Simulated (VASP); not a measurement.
All values below come from LDA (Ceperley-Alder, Perdew-Zunger), VASP's LDA PAW potentials (set 64) (plane waves; VASP).

VASP ran on this input.

KPOINTS:
```
Automatic
0
G
  11 11 11
0 0 0
```

### POSCAR
```
CoPtO2
1
    1.3930134500     0.8042562403     5.8545358593
   -1.3930134500     0.8042562403     5.8545358593
    0.0000000000    -1.6085134528     5.8545358574
Co Pt O
1 1 2
Direct
  0.5000000000   0.5000000000   0.5000000000
  0.0000000000   0.0000000000   0.0000000000
  0.8877902899   0.8877902899   0.8877902899
  0.1122097101   0.1122097101   0.1122097101
```

### INCAR
```
ENCUT = 520
LMAXMIX = 6
LREAL = .False.   # projection in real space or not
LCHARG = .False.
SIGMA = 0.1   # width (eV)
IBRION = 2
PREC = Accurate
LASPH = .True.
SYSTEM = CoPtO2
NELM = 100   # most electronic steps
ALGO = Normal
NSW = 60   # most ionic steps
EDIFFG = -0.02
EDIFF = 1E-6   # SCF stop (eV)
LWAVE = .False.
ISIF = 3
ISMEAR = 1   # Methfessel-Paxton
```

POTCAR, in this order: Co Pt O (LDA.64 set). Program: vasp_std.

Unless said otherwise, spin-orbit coupling is left out, though it shifts the bands of the heavy elements here.

**Question.** Estimate the energy per atom (σ→0) and the band gap (on the k-mesh).

**Answer.** 
The energy per atom (σ→0) comes out as -7.730 eV/atom. The band gap (on the k-mesh) is none (metal, semimetal or under 0.01 eV).

**OSZICAR**
```
...
       N       E                     dE             d eps       ncg     rms          rms(c)
DAV:   1    -0.309181702859E+02    0.15665E-04   -0.17890E-02  5554   0.110E+00    0.698E-02
DAV:   2    -0.309182106965E+02   -0.40411E-04   -0.49031E-04  6752   0.235E-01    0.540E-02
DAV:   3    -0.309182112636E+02   -0.56705E-06   -0.42611E-05  7480   0.177E-01    0.341E-02
DAV:   4    -0.309182072159E+02    0.40477E-05   -0.30889E-05  6713   0.161E-01    0.239E-02
DAV:   5    -0.309182047243E+02    0.24916E-05   -0.54790E-06  4574   0.701E-02    0.262E-03
DAV:   6    -0.309182047722E+02   -0.47910E-07   -0.90372E-07  2792   0.104E-02
   2 F= -.30918205E+02 E0= -.30918419E+02  d E =-.185948E-04
```

The structure comes from a computed database's CoPtO2 entry (R-3m); how it stands against other phases isn't given here. This run relaxes it. Symmetry was kept, so distortions that lower it aren't found. The start is the result of an earlier pass. The run is not spin-polarised, so no magnetic state was tried. The electron count is odd and the run is not spin-polarised, which forces a metal.
